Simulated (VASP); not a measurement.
A convergence study with VASP on Tc (hcp): a few settings are varied, all else stays as given below, so the limit is that of these other settings. The cell's lengths are 1 % over those of the tabulated start and one atom is moved, so it is off equilibrium.

```xyz
2
Lattice="1.3837 -2.3966 0.0000 1.3837 2.3966 0.0000 0.0000 0.0000 4.4339" Properties=species:S:1:pos:R:3 pbc="T T T"
Tc     1.3837     0.7989     1.1085
Tc     1.4443    -0.7989     3.3254
```

Method: PBE GGA, VASP's PBE PAW potentials (set 64) (plane waves; VASP). The last row used: 900 eV cut-off, 13×13×7 Γ-centred mesh, first-order Methfessel-Paxton smearing of 0.10 eV, potentials Tc_pv.

Energies of different potentials or hybrids have different zeros.

```tsv
setting	E (eV/atom)	pressure (GPa)	largest force (eV/Å)	plane waves
ENCUT = 300	-10.3462	-6.86	0.124	356
ENCUT = 400	-10.3414	-6.72	0.126	551
ENCUT = 520	-10.3409	-5.62	0.126	808
ENCUT = 700	-10.3410	-5.55	0.126	1255
ENCUT = 900	-10.3400	-5.56	0.126	1818
```

Left out are rungs that failed or repeat a setting and relaxations that didn't move; long series are thinned to 24 rows.

The compound is Tc in the hcp structure. The cell was not relaxed at this level, it is distorted from the ideal structure.
